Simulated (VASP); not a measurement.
All values below come from HSE06 screened hybrid, VASP's PBE PAW potentials (set 64) (plane waves; VASP).

The input files of a VASP run:

File POSCAR:
```
C31GeSi31
1
    8.7583314357     0.0000000000     0.0000000000
    0.0000000000     8.7583314357     0.0000000000
    0.0000000000     0.0000000000     8.7583314357
Si C Ge
31 31 1
Direct
  0.4986064392   0.9991834717   0.9986979968
  0.7489185119   0.2494799964   0.9980308750
  0.7490440732   0.9989162691   0.2508936688
  0.0009261416   0.9999390672   0.9990366424
  0.2479455469   0.2467478821   0.9980383332
  0.5008897995   0.5002759488   0.9972047289
  0.7515063175   0.7506673206   0.9983427550
  0.2482140871   0.9990659286   0.2484813409
  0.4885691816   0.2392429464   0.2400183276
  0.7600182595   0.5119163403   0.2399641863
  0.5007396450   0.9982320322   0.4992643864
  0.7599350843   0.2391913280   0.5114868471
  0.7514938418   0.9990085334   0.7517759779
  0.0015909948   0.5024370865   0.9983974443
  0.2492175255   0.7493098513   0.9984331031
  0.0020362443   0.2494568406   0.2509727267
  0.2468650178   0.5008991288   0.2491470088
  0.5001397981   0.7521269424   0.2490170895
  0.0013433826   0.9991548937   0.5012669245
  0.2465131549   0.2476919158   0.4999006914
  0.7509148649   0.7521846005   0.4997786479
  0.2491631125   0.9992785741   0.7507548962
  0.5001106925   0.2476105263   0.7533948657
  0.7508762358   0.5009349308   0.7530649641
  0.0016305979   0.7506312251   0.2483958903
  0.0027404257   0.5002554711   0.4990378889
  0.2493473191   0.7497285605   0.5004831912
  0.0018742546   0.2467415554   0.7520109133
  0.2488046274   0.5014899016   0.7511951858
  0.4995081655   0.7497633451   0.7506567248
  0.0016158250   0.7492962512   0.7506626867
  0.6259809879   0.1255304279   0.1259550028
  0.8740667217   0.3735080275   0.1259102227
  0.8740336148   0.1255356563   0.3740063549
  0.1244619664   0.1246923600   0.1251097010
  0.3746614055   0.3761581644   0.1244821671
  0.6237136963   0.6252489463   0.1247505174
  0.8749616510   0.8753751540   0.1250097877
  0.3748499853   0.1243903968   0.3763085842
  0.8752203174   0.6252813835   0.3762168747
  0.6236868049   0.1243191912   0.6250933974
  0.8754940896   0.3761671190   0.6252687138
  0.8748250509   0.1247146371   0.8755708528
  0.1245367189   0.6251935463   0.1239915468
  0.3745275851   0.8751355895   0.1239766273
  0.1254148269   0.3747036598   0.3747400398
  0.3718861338   0.6283474236   0.3682051212
  0.6251160515   0.8745657161   0.3747946075
  0.1244310599   0.1234834435   0.6252304042
  0.3710812570   0.3675975543   0.6289258477
  0.6317506799   0.6283573881   0.6279990734
  0.8760053713   0.8751278979   0.6254005656
  0.3746715989   0.1234932932   0.8755191094
  0.6252295182   0.3747844349   0.8745222647
  0.8759913680   0.6252506277   0.8753911619
  0.1247258068   0.8748862430   0.3748785140
  0.1255855948   0.6246207936   0.6246386332
  0.3751214165   0.8743856815   0.6248770874
  0.1245544359   0.3746630187   0.8753639488
  0.3753162160   0.6246923484   0.8744184676
  0.6250602618   0.8749233839   0.8752993856
  0.1250784011   0.8745030639   0.8748330956
  0.5018792380   0.4980867624   0.4981564118
```

KPOINTS:
```
Automatic mesh
0
Gamma
1 1 1
0 0 0
```

**INCAR**
```
# general
SYSTEM  =C31GeSi31
PREC    =Normal
ENCUT   =400   # plane-wave cut-off (eV)
LREAL   =Auto
LASPH   =T   # aspherical one-centre terms
ISYM    =0
NELECT  =251.0

# electronic loop
EDIFF   =1E-5
NELM    =50
NELMIN  =4
ALGO    =Normal
LMAXMIX =4

# smearing
ISMEAR  =0   # Gaussian
SIGMA   =0.05

# functional
GGA     =PE   # PBE
LHFCALC =T
AEXX    =0.25
HFSCREEN=0.2
PRECFOCK=Fast

# spin
ISPIN   =2
MAGMOM  =63*0.0159
NUPDOWN =1

# ions
ISIF    =0

# output
LWAVE   =F
LCHARG  =F
LORBIT  =10
```

POTCAR, in this order: Si C Ge (PBE.64 set). Program: vasp_gam. Read from the step before: WAVECAR.

Output

**OSZICAR**
```
       N       E                     dE             d eps       ncg     rms          rms(c)
DAV:   1    -0.548891425462E+03   -0.54889E+03   -0.98367E+00   632   0.793E+00    0.147E+01
DAV:   2    -0.548954372902E+03   -0.62947E-01   -0.29626E-01   692   0.125E+00    0.105E+01
DAV:   3    -0.548936162032E+03    0.18211E-01   -0.17336E-02   728   0.327E-01    0.622E+00
DAV:   4    -0.548930049181E+03    0.61129E-02   -0.54902E-03   720   0.162E-01    0.359E+00
DAV:   5    -0.548928080591E+03    0.19686E-02   -0.11494E-03   716   0.747E-02    0.206E+00
DAV:   6    -0.548927413504E+03    0.66709E-03   -0.34184E-04   700   0.447E-02    0.117E+00
DAV:   7    -0.548927201248E+03    0.21226E-03   -0.12204E-04   684   0.270E-02    0.665E-01
DAV:   8    -0.548927135183E+03    0.66065E-04   -0.27299E-05   452   0.136E-02    0.385E-01
DAV:   9    -0.548927115360E+03    0.19823E-04   -0.12781E-05   426   0.100E-02    0.218E-01
DAV:  10    -0.548927110528E+03    0.48319E-05   -0.39885E-06   412   0.558E-03
   1 F= -.54892711E+03 E0= -.54892711E+03  d E =-.183048E-11  mag=     1.0000
```

**OUTCAR**
```
------------------------ aborting loop because EDIFF is reached ----------------------------------------
  volume of cell :      671.84
      direct lattice vectors                 reciprocal lattice vectors
     8.758331436  0.000000000  0.000000000     0.114176999  0.000000000  0.000000000
     0.000000000  8.758331436  0.000000000     0.000000000  0.114176999  0.000000000
     0.000000000  0.000000000  8.758331436     0.000000000  0.000000000  0.114176999
  FREE ENERGIE OF THE ION-ELECTRON SYSTEM (eV)
  ---------------------------------------------------
  free  energy   TOTEN  =      -548.9271105278 eV

  energy  without entropy=     -548.9271105278  energy(sigma->0) =     -548.92711053

  exchange ACFDT corr.  =         0.00000000  see jH, gK, PRB 81, 115126

 total charge

# of ion       s       p       d       tot
------------------------------------------
    1        0.708   0.969   0.000   1.677
    2        0.706   0.972   0.000   1.677
    3        0.706   0.973   0.000   1.678
    4        0.705   0.971   0.000   1.676
    5        0.707   0.965   0.000   1.672
    6        0.706   0.971   0.000   1.677
    7        0.707   0.966   0.000   1.673
    8        0.707   0.965   0.000   1.672
    9        0.744   0.919   0.000   1.663
   10        0.744   0.920   0.000   1.664
   11        0.706   0.972   0.000   1.677
   12        0.744   0.919   0.000   1.663
   13        0.707   0.965   0.000   1.672
   14        0.708   0.968   0.000   1.676
   15        0.704   0.971   0.000   1.676
   16        0.706   0.972   0.000   1.677
   17        0.707   0.978   0.000   1.685
   18        0.707   0.980   0.000   1.687
   19        0.708   0.969   0.000   1.677
   20        0.707   0.978   0.000   1.685
   21        0.707   0.980   0.000   1.687
   22        0.704   0.971   0.000   1.676
   23        0.707   0.978   0.000   1.685
   24        0.707   0.978   0.000   1.685
   25        0.707   0.966   0.000   1.673
   26        0.706   0.971   0.000   1.677
   27        0.707   0.967   0.000   1.674
   28        0.707   0.965   0.000   1.672
   29        0.707   0.967   0.000   1.674
   30        0.707   0.967   0.000   1.674
   31        0.704   0.971   0.000   1.676
   32        0.839   1.697   0.000   2.536
   33        0.844   1.681   0.000   2.524
   34        0.839   1.696   0.000   2.535
   35        0.834   1.719   0.000   2.552
   36        0.844   1.683   0.000   2.527
   37        0.839   1.699   0.000   2.538
   38        0.838   1.704   0.000   2.542
   39        0.839   1.699   0.000   2.538
   40        0.839   1.699   0.000   2.538
   41        0.839   1.700   0.000   2.538
   42        0.844   1.683   0.000   2.527
   43        0.834   1.718   0.000   2.552
   44        0.834   1.724   0.000   2.558
   45        0.839   1.710   0.000   2.549
   46        0.833   1.721   0.000   2.554
   47        0.841   1.676   0.000   2.516
   48        0.833   1.722   0.000   2.555
   49        0.834   1.724   0.000   2.558
   50        0.847   1.660   0.000   2.507
   51        0.841   1.676   0.000   2.516
   52        0.839   1.709   0.000   2.548
   53        0.834   1.724   0.000   2.558
   54        0.833   1.721   0.000   2.553
   55        0.834   1.723   0.000   2.558
   56        0.844   1.694   0.000   2.537
   57        0.833   1.718   0.000   2.551
   58        0.838   1.704   0.000   2.542
   59        0.844   1.693   0.000   2.537
   60        0.833   1.718   0.000   2.551
   61        0.844   1.694   0.000   2.538
   62        0.835   1.718   0.000   2.553
   63        1.086   1.280   0.164   2.531
--------------------------------------------------
tot         49.080  84.033   0.164 133.277

 magnetization (x)

# of ion       s       p       d       tot
------------------------------------------
    1       -0.000   0.003   0.000   0.003
    2        0.000   0.004   0.000   0.004
    3        0.000   0.004   0.000   0.004
    4       -0.000   0.004   0.000   0.004
    5        0.000   0.005   0.000   0.005
    6        0.000   0.004   0.000   0.004
    7        0.000   0.004   0.000   0.004
    8        0.000   0.004   0.000   0.004
    9        0.000   0.003   0.000   0.003
   10        0.000   0.003   0.000   0.003
   11        0.000   0.004   0.000   0.004
   12        0.000   0.003   0.000   0.003
   13        0.000   0.004   0.000   0.004
   14        0.000   0.004   0.000   0.004
   15        0.000   0.004   0.000   0.004
   16        0.000   0.004   0.000   0.004
   17        0.000   0.004   0.000   0.004
   18        0.000   0.004   0.000   0.004
   19       -0.000   0.003   0.000   0.003
   20        0.000   0.004   0.000   0.004
   21        0.000   0.004   0.000   0.004
   22        0.000   0.004   0.000   0.004
...
```
(Selected blocks of OUTCAR.)

The cell is charged, with a uniform compensating background. The supercell is sampled at Γ alone, which is coarse: total energies, pressure and levels can be off, energies of defects by several tenths of an eV.

The cell is a supercell with a defect, built from SiC (zinc blende): Ge_Si-vac_C, charge +1. The unpaired electron isn't held at the defect here: it is spread over the whole cell in a band-like state, with no site moment above 0.011 μB. The energy is thus that of a more highly charged defect plus a delocalised electron, and a state with the electron localised at the vacancy, which needs another starting geometry, may lie lower. The cell's shape comes from a PBE relaxation.
